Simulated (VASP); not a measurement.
Method: RPBE GGA, VASP's PBE PAW potentials (set 64) (plane waves; VASP).

A VASP calculation is set up with these files.

**INCAR**
```
SYSTEM  =  As
PREC  =  Accurate; ENCUT  =  520; LREAL  =  F
LASPH  =  T
EDIFF  =  1E-7; NELM  =  100; ALGO  =  Normal
LMAXMIX  =  4
ISMEAR  =  0; SIGMA  =  0.05
GGA  =  RP
IBRION  =  2; NSW  =  30; ISIF  =  4
EDIFFG  =  -0.01
LWAVE  =  F; LCHARG  =  F
```

KPOINTS:
```
Automatic
0
G
  8 8 8
```

POSCAR:
```
As
1.0
  6.8806727503  -1.8253426497   1.0207999561
  6.8806727503   1.8253426497   1.0207999561
  5.9482525372   0.0000000000   4.0417633334
As
2
direct
  0.2004551902   0.2004551902   0.2004551899
  0.7995448098   0.7995448098   0.7995448101
```

POTCAR, in this order: As (PBE.64 set). Program: vasp_std.

What VASP printed:

### OUTCAR
```
 ion  position               nearest neighbor table
   1  0.200  0.200  0.200-   2 2.53   2 2.53   2 2.53
   2  0.800  0.800  0.800-   1 2.53   1 2.53   1 2.53
  LATTYP: Found a trigonal (rhomboedric) cell.
 ALAT       =     7.1914926014
 COS(alpha) =     0.8711510913
 Subroutine PRICEL returns:
 Original cell was already a primitive cell.
 Subroutine GETGRP returns: Found 12 space group operations
The static configuration has the point symmetry D_3d.
The dynamic configuration has the point symmetry D_3d.
 Subroutine INISYM returns: Found 12 space group operations
 Subroutine IBZKPT returns following result:
 Found     65 irreducible k-points:

 Following reciprocal coordinates:
            Coordinates               Weight
  0.000000  0.000000  0.000000      1.000000
  0.125000  0.000000  0.000000      6.000000
  0.250000  0.000000  0.000000      6.000000
  0.375000 -0.000000 -0.000000      6.000000
  0.500000  0.000000  0.000000      3.000000
  0.125000  0.125000  0.000000      6.000000
  0.250000  0.125000  0.000000     12.000000
  0.375000  0.125000  0.000000     12.000000
  0.500000  0.125000  0.000000     12.000000
 -0.375000  0.125000  0.000000     12.000000
 -0.250000  0.125000  0.000000     12.000000
 -0.125000  0.125000  0.000000      6.000000
  0.250000  0.250000  0.000000      6.000000
  0.375000  0.250000 -0.000000     12.000000
  0.500000  0.250000  0.000000     12.000000
 -0.375000  0.250000  0.000000     12.000000
 -0.250000  0.250000  0.000000      6.000000
  0.375000  0.375000 -0.000000      6.000000
  0.500000  0.375000  0.000000     12.000000
 -0.375000  0.375000  0.000000      6.000000
  0.500000  0.500000  0.000000      3.000000
  0.125000  0.125000  0.125000      2.000000
  0.250000  0.125000  0.125000      6.000000
  0.375000  0.125000  0.125000      6.000000
  0.500000  0.125000  0.125000      6.000000
 -0.375000  0.125000  0.125000      6.000000
 -0.250000  0.125000  0.125000      6.000000
 -0.125000  0.125000  0.125000      6.000000
  0.250000  0.250000  0.125000      6.000000
  0.375000  0.250000  0.125000     12.000000
  0.500000  0.250000  0.125000     12.000000
 -0.375000  0.250000  0.125000     12.000000
 -0.250000  0.250000  0.125000     12.000000
 -0.125000  0.250000  0.125000     12.000000
  0.375000  0.375000  0.125000      6.000000
  0.500000  0.375000  0.125000     12.000000
 -0.375000  0.375000  0.125000     12.000000
 -0.250000  0.375000  0.125000     12.000000
 -0.125000  0.375000  0.125000     12.000000
  0.500000  0.500000  0.125000      6.000000
   k-points           NKPTS =     65   k-points in BZ     NKDIM =     65   number of bands    NBANDS=      9
   number of dos      NEDOS =    301   number of ions     NIONS =      2
   total plane-waves  NPLWV = 157464
   dimension x,y,z NGX =    54 NGY =   54 NGZ =   54
   dimension x,y,z NGXF=   108 NGYF=  108 NGZF=  108
   ions per type =               2
   PREC   = accura    normal or accurate (medium, high low for compatibility)
   ISTART =      0    job   : 0-new  1-cont  2-samecut
   ICHARG =      2    charge: 1-file 2-atom 10-const
   ISPIN  =      1    spin polarized calculation?
   LNONCOLLINEAR =      F non collinear calculations
   LSORBIT =      F    spin-orbit coupling
   INIWAV =      1    electr: 0-lowe 1-rand  2-diag
   ENCUT  =  520.0 eV  38.22 Ry    6.18 a.u.  13.37 13.37 13.37*2*pi/ulx,y,z
   NELM   =    100;   NELMIN=  2; NELMDL= -5     # of ELM steps
   EDIFF  = 0.1E-06   stopping-criterion for ELM
   LREAL  =      F    real-space projection
   NLSPLINE    = F    spline interpolate recip. space projectors
...
```

File OSZICAR:
```
       N       E                     dE             d eps       ncg     rms          rms(c)
DAV:   1     0.422662184432E+02    0.42266E+02   -0.38978E+03  1170   0.858E+02
DAV:   2    -0.654033114571E+01   -0.48807E+02   -0.47253E+02  1789   0.120E+02
DAV:   3    -0.879309712509E+01   -0.22528E+01   -0.22495E+01  1459   0.337E+01
DAV:   4    -0.881313305405E+01   -0.20036E-01   -0.20032E-01  1542   0.361E+00
DAV:   5    -0.881323682706E+01   -0.10377E-03   -0.10377E-03  1394   0.223E-01    0.323E+00
DAV:   6    -0.879105323514E+01    0.22184E-01   -0.13702E-02  1239   0.843E-01    0.195E+00
DAV:   7    -0.877771505587E+01    0.13338E-01   -0.34238E-02  1251   0.134E+00    0.134E-01
DAV:   8    -0.877826930116E+01   -0.55425E-03   -0.24140E-03  1270   0.366E-01    0.412E-02
DAV:   9    -0.877826228544E+01    0.70157E-05   -0.61719E-04  1341   0.217E-01    0.191E-02
DAV:  10    -0.877825790835E+01    0.43771E-05   -0.41067E-05  1230   0.615E-02    0.418E-03
DAV:  11    -0.877825618613E+01    0.17222E-05   -0.10631E-05  1233   0.333E-02    0.222E-03
DAV:  12    -0.877825654328E+01   -0.35714E-06   -0.27316E-07  1328   0.565E-03    0.601E-04
DAV:  13    -0.877825668789E+01   -0.14461E-06   -0.29820E-07  1184   0.631E-03    0.190E-04
DAV:  14    -0.877825669290E+01   -0.50144E-08   -0.55816E-09   783   0.789E-04
   1 F= -.87782567E+01 E0= -.87782567E+01  d E =-.877826E+01
```

OUTCAR:
```
------------------------ aborting loop because EDIFF is reached ----------------------------------------
  FORCE on cell =-STRESS in cart. coord.  units (eV):
  Direction    XX          YY          ZZ          XY          YZ          ZX
  --------------------------------------------------------------------------------------
  Total        0.0129659     -0.0039138     -0.0023058      0.0000000      0.0000000      0.0052099
  in kB        0.2617690     -0.0790165     -0.0465517      0.0000000      0.0000000      0.1051834
  external PRESSURE =       0.0454003 kB  Pullay stress =       0.0000000 kB
  volume of cell :       79.36
      direct lattice vectors                 reciprocal lattice vectors
     6.880672750 -1.825342650  1.020799956     0.092965071 -0.273921173 -0.136816451
     6.880672750  1.825342650  1.020799956     0.092965071  0.273921173 -0.136816451
     5.948252537  0.000000000  4.041763333    -0.046959078  0.000000000  0.316526315
 POSITION                                       TOTAL-FORCE (eV/Angst)
 -----------------------------------------------------------------------------------
      3.95089      0.00000      1.21944        -0.002356      0.000000     -0.000727
     15.75871      0.00000      4.86392         0.002356      0.000000      0.000727
 -----------------------------------------------------------------------------------
    total drift:                                0.000000      0.000000      0.000000
  FREE ENERGIE OF THE ION-ELECTRON SYSTEM (eV)
  ---------------------------------------------------
  free  energy   TOTEN  =        -8.7782566929 eV

  energy  without entropy=       -8.7782566929  energy(sigma->0) =       -8.77825669

 reached required accuracy - stopping structural energy minimisation
```
(Selected blocks of OUTCAR.)

**OUTCAR**
```
 val. band max:       -0.0223534024   @ k =   0.5000   0.5000   0.5000

 cond. band min:       1.7100013804   @ k =   0.3750  -0.0000  -0.0000


 Fermi energy:         0.2581577277

 k-point     1 :       0.0000    0.0000    0.0000
  band No.  band energies     occupation
      1     -13.1866      2.00000
      2      -7.0016      2.00000
      3      -0.5620      2.00000
      4      -0.0228      2.00000
      5      -0.0228      2.00000
      6       2.0025      0.00000
      7       3.4532      0.00000
      8       3.4532      0.00000
      9       6.1062      0.00000

 k-point     2 :       0.1250    0.0000    0.0000
  band No.  band energies     occupation
      1     -12.9876      2.00000
      2      -7.0081      2.00000
      3      -1.4853      2.00000
      4      -0.4635      2.00000
      5      -0.4191      2.00000
      6       2.5413      0.00000
      7       3.7080      0.00000
      8       3.8505      0.00000
      9       6.2352      0.00000

 k-point     3 :       0.2500    0.0000    0.0000
  band No.  band energies     occupation
      1     -12.4065      2.00000
      2      -7.2701      2.00000
      3      -3.0135      2.00000
      4      -1.1125      2.00000
      5      -0.3885      2.00000
      6       1.7403      0.00000
      7       4.3404      0.00000
      8       4.3583      0.00000
      9       6.5195      0.00000

 k-point     4 :       0.3750   -0.0000   -0.0000
  band No.  band energies     occupation
      1     -11.5257      2.00000
      2      -8.1876      2.00000
      3      -3.4003      2.00000
      4      -1.6279      2.00000
      5      -0.9068      2.00000
      6       1.7100      0.00000
      7       3.5872      0.00000
      8       4.4875      0.00000
      9       6.5404      0.00000

 k-point     5 :       0.5000    0.0000    0.0000
  band No.  band energies     occupation
      1     -10.8630      2.00000
      2      -8.9673      2.00000
      3      -3.2297      2.00000
...
```

The crystal is As, started from the a7 structure. It was relaxed first, which changed the volume by +84 %: RPBE lacks the dispersion attraction between the layers, and they drifted apart. The energy and the gap of 1.73 eV are thus those of nearly separate arsenic layers, not of real grey arsenic, which is a semimetal.
